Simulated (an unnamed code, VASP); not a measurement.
# Cross-check of WS2 between VASP and the unnamed code, part 2 of 2

One calculation is typed for both programs; each brings its own data sets. How far apart do they land? Of the first pair: The structure shown is the start of the unnamed-code relaxation below; VASP solves that cell, so the two are compared at the walk's first step.

VASP 6.6.1 and the unnamed code.

So far: Set-up; the unnamed code: relaxation, r2SCAN with D3(BJ); VASP: single point, r2SCAN with D3(BJ), start cell, pair 1.

## (4) Comparison

Known differences besides the potentials themselves: VASP keeps PBE cores, the unnamed code makes them for the functional; fixed occupations in the unnamed code, narrow Gaussian smearing in VASP; the data sets hold 52 valence electrons in the unnamed code (on its default PAW (the set named soft_2) files) and 36 in VASP; the cutoff is 500 eV in the unnamed code and 580 eV in VASP. Total energies have different zeros and are not compared.

Forces (eV/Å; atoms numbered as in POSCAR):

```
atom       unnamed x, y, z          VASP x, y, z
  S1   0.000, 0.000, 0.983   0.000, 0.000, 1.064
  S2  0.000, 0.000, -0.983  0.000, 0.000, -1.064
  S3   0.000, 0.000, 0.983   0.000, 0.000, 1.064
  S4  0.000, 0.000, -0.983  0.000, 0.000, -1.064
  W5   0.000, 0.000, 0.000   0.000, 0.000, 0.000
  W6   0.000, 0.000, 0.000   0.000, 0.000, 0.000
```

The forces differ by 38 meV/Å r.m.s., which is 7.6 % of the r.m.s. force of 0.502 eV/Å (both taken over all components).

## (5) the unnamed code: relaxation, r2SCAN with D3(BJ)

This run makes the geometry at which the two programs are then compared. The cell compared in this pair holds 115.36 Å³, against 116.94 Å³ for the pair before.

The structure compared here is the end of the unnamed-code relaxation.

This is the run of step 2 again, met here at its other cell.

## (6) VASP: single point, r2SCAN with D3(BJ), cell relaxed in part, pair 2

The same cell, functional and mesh now go to VASP, with its own data sets.

The input, INCAR:

```
SYSTEM = WS2
PREC = Accurate
ENCUT = 660
EDIFF = 1E-06
NELM = 120
ISMEAR = 0
SIGMA = 0.01
LREAL = .FALSE.
ALGO = Normal
METAGGA = R2SCAN
IVDW = 12
VDW_S6 = 1
VDW_S8 = 0.78981345
VDW_A1 = 0.49484001
VDW_A2 = 5.73083694
LASPH = .TRUE.
NBANDS = 24
LORBIT = 11
LWAVE = .FALSE.
LCHARG = .FALSE.
ISIF = 2
GGA_COMPAT = .FALSE.
EFERMI = MIDGAP
LMIXTAU = .TRUE.
KPAR = 2
```

The input, POSCAR:

```
WS2
1.0
    3.3000000000      0.0000000000      0.0000000000
   -1.6500000000      2.8578838325      0.0000000000
    0.0000000000      0.0000000000     12.2320550305
S W
4 2
Direct
    0.3333333333      0.6666666667      0.0025106904
    0.3333333333      0.6666666667      0.2507151161
    0.0000000000      0.0000000000      0.5025106904
    0.0000000000      0.0000000000      0.7507151161
    0.0000000000      0.0000000000      0.1266129032
    0.3333333333      0.6666666667      0.6266129032
```

The input, KPOINTS:

```
Automatic mesh
0
Gamma
8 8 2
0 0 0
```

PAW data sets: S and W (PBE family, release 64).

Launch:

```bash
$ mpirun -np 2 vasp_std
```

Numbers of over 12 decimals in the logs are rounded to 6 here.

Log:

```text
[banner, memory and clock lines left out]
running    2 mpi-ranks, on    1 nodes
[...]
[... a notice as in an earlier step ...]

 LDA part: xc-table for (None), standard interpolation
 POSCAR, INCAR and KPOINTS ok, starting setup
[...]
entering main loop
       N       E                     dE             d eps       ncg     rms          rms(c)
DAV:   1     0.128604234420E+03    0.12860E+03   -0.19101E+04   960   0.166E+03
DAV:   2    -0.127078418019E+03   -0.25568E+03   -0.24669E+03  1320   0.319E+02
DAV:   3    -0.146835880556E+03   -0.19757E+02   -0.19084E+02  1296   0.803E+01
DAV:   4    -0.147352144227E+03   -0.51626E+00   -0.51545E+00  1352   0.146E+01
[...]
DAV:  18    -0.140036351446E+03    0.60088E-05   -0.86467E-06  1352   0.201E-02    0.105E-02
DAV:  19    -0.140036374685E+03   -0.23240E-04   -0.12254E-05  1176   0.322E-02    0.433E-03
DAV:  20    -0.140036373894E+03    0.79102E-06   -0.10605E-06   832   0.969E-03
   1 F= -.14115833E+03 E0= -.14115833E+03  d E =0.000000E+00
```

OUTCAR, selected parts (step 6):

```text
 Edisp (eV)   -1.12196

  Total      -8.68081    -8.68081    -0.45786     0.00000     0.00000    -0.00000
  in kB    -120.56267  -120.56267    -6.35897     0.00000     0.00000    -0.00000
  external pressure =      -82.49 kB  Pullay stress =        0.00 kB

 POSITION                                       TOTAL-FORCE (eV/Angst)
 -----------------------------------------------------------------------------------
     -0.00000      1.90526      0.03071        -0.000000      0.000000      0.068624
     -0.00000      1.90526      3.06676         0.000000     -0.000000     -0.068624
      0.00000      0.00000      6.14674        -0.000000      0.000000      0.068624
      0.00000      0.00000      9.18279        -0.000000      0.000000     -0.068624
      0.00000      0.00000      1.54874        -0.000000      0.000000     -0.000000
     -0.00000      1.90526      7.66476         0.000000      0.000000      0.000000
 -----------------------------------------------------------------------------------
    total drift:                                0.000000     -0.000000      0.000031

  FREE ENERGIE OF THE ION-ELECTRON SYSTEM (eV)
  ---------------------------------------------------
  free  energy   TOTEN  =      -141.1583295128 eV

  energy  without entropy=     -141.1583295128  energy(sigma->0) =     -141.15832951

[... 1 part as in an earlier step ...]

[... 2 further parts left out ...]
[key lines of the parts left out:]
E-fermi :   6.0035
```

The run ends at a pressure of -8.25 GPa, with forces up to 0.069 eV/Å.

## (7) Differences

What differs besides the data sets and the points named for the pairs above, as far as they apply: the data sets hold 52 valence electrons in the unnamed code (on its default PAW (the set named soft_2) files) and 36 in VASP; the cutoff is 500 eV in the unnamed code and 660 eV in VASP; the unnamed code's pressure holds a Pulay correction, VASP's none. Total energies have different zeros and are not compared.

Compared:

```
              quantity  unnamed  VASP  difference
        pressure (GPa)   -7.54  -8.25       +0.70
gap on the k mesh (eV)   0.692  0.709      -0.017
```

Forces (eV/Å; atoms numbered as in POSCAR):

```
atom       unnamed x, y, z          VASP x, y, z
  S1  0.000, 0.000, -0.005   0.000, 0.000, 0.069
  S2   0.000, 0.000, 0.005  0.000, 0.000, -0.069
  S3  0.000, 0.000, -0.005   0.000, 0.000, 0.069
  S4   0.000, 0.000, 0.005  0.000, 0.000, -0.069
  W5   0.000, 0.000, 0.000   0.000, 0.000, 0.000
  W6   0.000, 0.000, 0.000   0.000, 0.000, 0.000
```

The forces differ by 35 meV/Å r.m.s., where the r.m.s. force is 0.002 eV/Å in the unnamed code and 0.032 eV/Å in VASP: the atoms lie near their places of rest in the unnamed code, so a percentage would say little (all taken over all components). A gap on the mesh is an upper bound, since the band edges may lie between its points; neither run holds spin-orbit coupling, which can move the band edges of a compound of W.

## (8) Outcome

```
r.m.s. force difference (single point, r2SCAN with D3(BJ), start cell, pair 1)           : 7.6 % of the r.m.s. force
r.m.s. force difference (single point, r2SCAN with D3(BJ), cell relaxed in part, pair 2) : 35 meV/Å
difference in pressure (single point, r2SCAN with D3(BJ), cell relaxed in part, pair 2)  : 0.70 GPa
```

**Reading.** The r.m.s. force difference is 35 meV/Å (single point, r2SCAN with D3(BJ), cell relaxed in part, pair 2), beyond the 12 meV/Å picked in this series as the mark of a large difference. The data sets hold unlike numbers of valence electrons (52 in the unnamed code and 36 in VASP), so part of the differences may come from the potentials. What causes the difference of the single point, r2SCAN with D3(BJ), start cell, pair 1 pair stays open here. What causes the difference of the single point, r2SCAN with D3(BJ), cell relaxed in part, pair 2 pair stays open here. Such differences can come from data sets, numerical settings and the points named under the comparisons, not from the functional's error against experiment.

[Lines on the potential files, build, host, timing and source positions are cut from VASP's logs without a mark.]

[Logs are printed without paths, hosts, clocks, repeated set-up lines and the standing remarks that a program may print on its own settings, such as how far it seeks lower states.]

[Hosts, paths, dates, database ids (printed as entryN), source tags and the programs' standing remarks are cut or masked in the printed files.]

[VASP runs that did not converge can be left out without a line of their own.]
